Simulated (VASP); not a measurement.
**A slab model of the (1 0 1) face of SrLi2SnS4**

Aim: model the (1 0 1) face of SrLi2SnS4 by a slab and find how far its highest filled level lies below the vacuum. The start is a cell from a database of measured crystal structures.

Main program and level: VASP 6.6.1; PBE with D3(BJ); plane waves and PAW (Sn, Sr_sv, S, Li), in the first sound run; inputs show where later runs differ.

## 1. Set-up

Symmetry: I-42m, No. 121, tetragonal system. Conventional cell: a = 6.659 Å, b = 6.659 Å, c = 7.918 Å, α = 90.00°, β = 90.00°, γ = 90.00°. Nearest to Sn lie 4 S at 2.37 Å. Nearest to Sr lie 8 S at 3.08 to 3.25 Å. S has 1 Sn at 2.37 Å and 2 Li at 2.47 Å and 2 Sr at 3.08 to 3.25 Å nearest. Li has 4 S at 2.47 Å nearest. Farther neighbours and most contacts between anions are not listed.

As a file:

```xyz
8
Lattice="-3.3295 3.3295 3.9590 3.3295 -3.3295 3.9590 3.3295 3.3295 -3.9590" Properties=species:S:1:pos:R:3 pbc="T T T"
Sn    0.0000    0.0000    0.0000
Sr    0.0000    0.0000    3.9590
S     1.9538   -1.9538    5.3157
S     1.9538    1.9538    2.6023
S    -1.9538    1.9538    5.3157
S     1.3757    1.3757   -1.3567
Li    0.0000    3.3295    1.9795
Li    3.3295    0.0000    1.9795
```

## 2. The bulk reference

The surface energy counts from the bulk crystal, run with the slab's cutoff and functional on a dense mesh.

Input file INCAR:

```
SYSTEM = SrLi2SnS4
PREC = Normal
ENCUT = 300
EDIFF = 1E-05
NELM = 120
ISMEAR = 0
SIGMA = 0.05
LREAL = Auto
ALGO = Fast
GGA = PE
IVDW = 12
NBANDS = 28
LORBIT = 11
LWAVE = .FALSE.
LCHARG = .FALSE.
KPAR = 4
LASPH = .TRUE.
```

Input file POSCAR:

```
SrLi2SnS4
1.0
   -3.3295000000      3.3295000000      3.9590000000
    3.3295000000     -3.3295000000      3.9590000000
    3.3295000000      3.3295000000     -3.9590000000
Sn Sr S Li
1 1 4 2
Direct
    0.0000000000      0.0000000000      0.0000000000
    0.5000000000      0.5000000000      0.0000000000
    0.3779400000      0.9647400000      0.0000000000
    0.6220600000      0.6220600000      0.5868000000
    0.9647400000      0.3779400000      0.0000000000
    0.0352600000      0.0352600000      0.4132000000
    0.7500000000      0.2500000000      0.5000000000
    0.2500000000      0.7500000000      0.5000000000
```

Input file KPOINTS:

```
Automatic mesh
0
Gamma
7 7 7
0 0 0
```

The projector-augmented-wave data sets are Sn, Sr_sv, S and Li (PBE family, release 64).

Started as:

```bash
$ mpirun -np 4 vasp_std
```

Log:

```text
[banner, memory and clock lines left out]
running    4 mpi-ranks, on    1 nodes
 distrk:  each k-point on    1 cores,    4 groups
 distr:  one band on    1 cores,    1 groups

 POSCAR found type information on POSCAR SnSrS Li
 POSCAR found :  4 types and       8 ions
|                                                                             |
|               ----> ADVICE to this user running VASP <----                  |
|                                                                             |
|     You have a (more or less) 'small supercell' and for smaller cells       |
|     it is recommended to use the reciprocal-space projection scheme!        |
|     The real-space optimization is not efficient for small cells and it     |
|     is also less accurate ...                                               |
|     Therefore, set LREAL=.FALSE. in the INCAR file.                         |
|                                                                             |

 LDA part: xc-table for (Slater+PW92), standard interpolation
 POSCAR, INCAR and KPOINTS ok, starting setup
 FFT: planning ... GRIDC
 FFT: planning ... GRID_SOFT
 FFT: planning ... GRID
 WAVECAR not read
 entering main loop
       N       E                     dE             d eps       ncg     rms          rms(c)
DAV:   1     0.156485638229E+03    0.15649E+03   -0.12653E+04  2240   0.780E+02
DAV:   2    -0.229894847887E+02   -0.17948E+03   -0.17494E+03  2852   0.187E+02
DAV:   3    -0.369440276656E+02   -0.13955E+02   -0.13906E+02  3480   0.522E+01
DAV:   4    -0.372947102908E+02   -0.35068E+00   -0.35002E+00  3368   0.738E+00
DAV:   5    -0.373058174865E+02   -0.11107E-01   -0.11106E-01  3248   0.897E-01    0.161E+01
RMM:   6    -0.357014492540E+02    0.16044E+01   -0.27317E+00  2444   0.537E+00    0.105E+01
RMM:   7    -0.356155426505E+02    0.85907E-01   -0.21510E+00  2694   0.494E+00    0.451E+00
RMM:   8    -0.355970181273E+02    0.18525E-01   -0.37864E-01  2699   0.246E+00    0.102E+00
RMM:   9    -0.355892153291E+02    0.78028E-02   -0.64274E-02  3229   0.987E-01    0.385E-01
RMM:  10    -0.355914088798E+02   -0.21936E-02   -0.19491E-02  3821   0.480E-01    0.370E-01
RMM:  11    -0.355913166651E+02    0.92215E-04   -0.68152E-03  3345   0.302E-01    0.658E-02
RMM:  12    -0.355915890377E+02   -0.27237E-03   -0.21678E-03  3854   0.162E-01    0.127E-01
RMM:  13    -0.355916434629E+02   -0.54425E-04   -0.82205E-04  3741   0.820E-02    0.647E-02
RMM:  14    -0.355916689377E+02   -0.25475E-04   -0.33428E-04  3561   0.555E-02    0.296E-02
RMM:  15    -0.355916914747E+02   -0.22537E-04   -0.14697E-04  3365   0.452E-02    0.379E-02
RMM:  16    -0.355916971357E+02   -0.56611E-05   -0.75024E-05  2669   0.285E-02
   1 F= -.37858788E+02 E0= -.37858788E+02  d E =-.170978E-15
```

The job ended after 16 s (4 MPI ranks of Intel Xeon 6975P-C (Granite Rapids), shared host; peak memory 0.78 GiB; 55 s of CPU time).

Lines that name or quote the potential files are left out of all logs, and their timing lines are given in words.

OUTCAR, selected parts (step 2):

```text
ion  position               nearest neighbor table
   1  0.000  0.000  0.000-   4 2.37   6 2.37   5 2.37   3 2.37   2 3.96   2 3.96
   2  0.500  0.500  0.000-   4 3.08   3 3.08   5 3.08   6 3.08   6 3.25   4 3.25   3 3.25   5 3.25
                             8 3.87   8 3.87   7 3.87   8 3.87   7 3.87   8 3.87   7 3.87   7 3.87
   3  0.378  0.965  0.000-   1 2.37   8 2.47   7 2.47   2 3.08   2 3.25
   4  0.622  0.622  0.587-   1 2.37   7 2.47   8 2.47   2 3.08   2 3.25
   5  0.965  0.378  0.000-   1 2.37   7 2.47   8 2.47   2 3.08   2 3.25
   6  0.035  0.035  0.413-   1 2.37   7 2.47   8 2.47   2 3.08   2 3.25
   7  0.750  0.250  0.500-   5 2.47   6 2.47   4 2.47   3 2.47   2 3.87   2 3.87   2 3.87   2 3.87

  LATTYP: Found a body centered tetragonal cell.
 ALAT       =     6.6590000000
 C/A-ratio  =     1.1890674275

 Subroutine GETGRP returns: Found  8 space group operations
 (whereof  8 operations were pure point group operations)

The static configuration has the point symmetry D_2d.

 Found     40 irreducible k-points:

   k-points           NKPTS =     40   k-points in BZ     NKDIM =     40   number of bands    NBANDS=     28

   dimension x,y,z NGX =    28 NGY =   28 NGZ =   28
   dimension x,y,z NGXF=    56 NGYF=   56 NGZF=   56

   ENCUT  =  300.0 eV  22.05 Ry    4.70 a.u.   8.69  8.69  8.69*2*pi/ulx,y,z

   NELECT =      40.0000    total number of electrons

 k-points in reciprocal lattice and weights: Automatic mesh
   0.00000000  0.00000000  0.00000000       0.003
   0.14285714  0.00000000 -0.00000000       0.023
   0.28571429  0.00000000 -0.00000000       0.023
   0.42857143  0.00000000 -0.00000000       0.023
   0.14285714  0.14285714 -0.00000000       0.023
   0.28571429  0.14285714 -0.00000000       0.047
   0.42857143  0.14285714  0.00000000       0.047
  -0.42857143  0.14285714  0.00000000       0.047
  -0.28571429  0.14285714  0.00000000       0.047
[...]
-0.42857143  0.42857143  0.42857143       0.012
  -0.42857143 -0.42857143  0.42857143       0.006

 average (electrostatic) potential at core
       1 -46.2458       2 -37.7004       3 -87.6032       4 -87.6032       5 -87.6032
       6 -87.6032       7 -26.5259       8 -26.5259

 E-fermi :   2.6559

 k-point     1 :       0.0000    0.0000    0.0000
  band No.  band energies     occupation
    ...
     16       1.4341      2.00000
     17       1.4464      2.00000
     18       1.9622      2.00000
     19       2.0472      2.00000
     20       2.0472      2.00000
     21       5.1413      0.00000
     22       6.3533      0.00000
     23       7.1097      0.00000
     24       7.4995      0.00000
     25       7.8363      0.00000
    ...

 k-point     2 :       0.1429    0.0000   -0.0000
  band No.  band energies     occupation
    ...
     16       1.3572      2.00000
     17       1.5924      2.00000
     18       1.6946      2.00000
     19       2.0009      2.00000
     20       2.0108      2.00000
     21       5.3300      0.00000
     22       6.3932      0.00000
     23       6.9487      0.00000
     24       7.3192      0.00000
     25       7.8879      0.00000
    ...

 k-point     3 :       0.2857    0.0000   -0.0000
  band No.  band energies     occupation
    ...
     16       1.1383      2.00000
     17       1.2219      2.00000
     18       1.7559      2.00000
     19       1.9029      2.00000
     20       1.9785      2.00000
     21       5.4039      0.00000
     22       6.5356      0.00000
     23       6.9400      0.00000
     24       7.2921      0.00000
     25       7.5967      0.00000
    ...

 Edisp (eV)   -2.26709

  Total       0.16079     0.16079     0.33926     0.00000     0.00000    -0.00000
  in kB       1.46750     1.46750     3.09626     0.00000     0.00000    -0.00000
  external pressure =        2.01 kB  Pullay stress =        0.00 kB

  energy-cutoff  :      300.00
  volume of cell :      175.55
      direct lattice vectors                 reciprocal lattice vectors
    -3.329500000  3.329500000  3.959000000     0.000000000  0.150172699  0.126294519
     3.329500000 -3.329500000  3.959000000     0.150172699  0.000000000  0.126294519
     3.329500000  3.329500000 -3.959000000     0.150172699  0.150172699  0.000000000

 POSITION                                       TOTAL-FORCE (eV/Angst)
 -----------------------------------------------------------------------------------
      0.00000      0.00000      0.00000        -0.000000     -0.000000     -0.000000
      0.00000      0.00000      3.95900        -0.000000     -0.000000      0.000000
      1.95375     -1.95375      5.31567        -0.294245      0.294245      0.294157
      1.95375      1.95375      2.60233        -0.294245     -0.294245     -0.294157
     -1.95375      1.95375      5.31567         0.294245     -0.294245      0.294157
      1.37575      1.37575     -1.35667         0.294245      0.294245     -0.294157
     -0.00000      3.32950      1.97950        -0.000000     -0.000000      0.000000
      3.32950     -0.00000      1.97950        -0.000000     -0.000000      0.000000
 -----------------------------------------------------------------------------------
    total drift:                               -0.000028     -0.000028     -0.000041

  FREE ENERGIE OF THE ION-ELECTRON SYSTEM (eV)
  ---------------------------------------------------
  free  energy   TOTEN  =       -37.8587878224 eV

  energy  without entropy=      -37.8587878224  energy(sigma->0) =      -37.85878782

 total charge
# of ion       s       p       d       tot
------------------------------------------
    1        1.283   1.797   0.408   3.489
    2        2.000   5.760   0.170   7.931
    3        1.332   2.439   0.000   3.770
    4        1.332   2.439   0.000   3.770
    5        1.332   2.439   0.000   3.770
    6        1.332   2.439   0.000   3.770
    7        0.085   0.152   0.000   0.237
    8        0.085   0.152   0.000   0.237
--------------------------------------------------
tot          8.780  17.616   0.579  26.974

[... 3 further parts left out ...]
```

The gap is read on the k-mesh alone, so it is an upper bound where the band edges lie off the mesh. The data set Sn keeps the semicore shell frozen, which is cheaper and a little less accurate.

This step gave:

```yaml
electronic_cycles: 16
electrons: 40
free_energy_toten: -37.86 eV
fermi_energy: 2.656 eV
labelled_metallic_from_the_levels_on_this_mesh: no
gap_on_the_k_mesh: 2.748 eV
least_direct_gap_on_the_k_mesh: 2.801 eV
```

Force by atom:

```
atom  x (eV/Å)  y (eV/Å)  z (eV/Å)   size
 Sn1     0.000     0.000     0.000  0.000
 Sr2     0.000     0.000     0.000  0.000
  S3    -0.294     0.294     0.294  0.510
  S4    -0.294    -0.294    -0.294  0.510
  S5     0.294    -0.294     0.294  0.510
  S6     0.294     0.294    -0.294  0.510
 Li7     0.000     0.000     0.000  0.000
 Li8     0.000     0.000     0.000  0.000
```

The bulk cell was not relaxed and keeps forces of up to 0.51 eV/Å. A relaxed slab gains this strain too, so surface energies counted from it come out too low.

Energy at zero smearing: -37.85879 eV.

(Continued in part 2 of 5.)

[Lines on the potential files, build, host, timing and source positions are cut from VASP's logs without a mark.]

[Logs are printed without paths, hosts, clocks, repeated set-up lines and the standing remarks that a program may print on its own settings, such as how far it seeks lower states.]

[Hosts, paths, dates, database ids (printed as entryN), source tags and the programs' standing remarks are cut or masked in the printed files.]

[In band tables of VASP the shares of atoms and orbitals are scaled to a sum of 1 inside the atoms' spheres.]

[Runs that stopped without an error message from VASP are left out.]
